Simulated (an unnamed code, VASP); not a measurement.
**CeC: VASP beside the unnamed code**

```
Ce C
1.0
     0.00000    2.71136    2.71136
     2.71136    0.00000    2.71136
     2.71136    2.71136    0.00000
Ce C
1 1
Direct
  0.03688 0.96312 0.03688
  0.25000 0.25000 0.25000
```

Alike in both runs: task single point; functional PBEsol; k mesh 10 × 10 × 10; occupations gaussian, width 0.05 eV; no spin polarisation.

|  | VASP | unnamed code |
| --- | --- | --- |
| version | VASP 6.6.1 | unnamed code |
| potentials or method | VASP PAW PBE potentials, release 64 (Ce, C) | scalar-relativistic, plane waves, PAW |
| plane-wave cutoff (eV) | 520 | 420 |
| valence electrons in the cell | 16 | 16 |

VASP gave:

| Item | Value |
| --- | --- |
| gap on the k mesh at the Fermi level (eV) | none |
| pressure (GPa) | 1.1 |
| largest component of the traceless stress (GPa) | 4.09 |
| rms of the force components (eV/Å) | 0.657 |

Task: Which values does the unnamed code return?

Result: gap on the k mesh at the Fermi level (eV): none; pressure (GPa): 1.1; largest component of the traceless stress (GPa): 4.00; rms of the force components (eV/Å): 0.651.

Atom by atom the forces differ by 0.006 eV/Å (rms over components). A gap of «none» marks a metal or a gap that the smearing closes. With one functional, cell and mesh, what is left measures potentials, basis and numerics.

Caveats: the PAW data sets were made with another functional, which shifts forces and pressure a little (VASP); without U or exact exchange the f levels are misplaced, which can close gaps and shift moments and volumes. The runs have no spin-orbit coupling, so splittings on Ce are missing. Spin polarisation is off, so any magnetic state and its effect on volume and gap are missing.
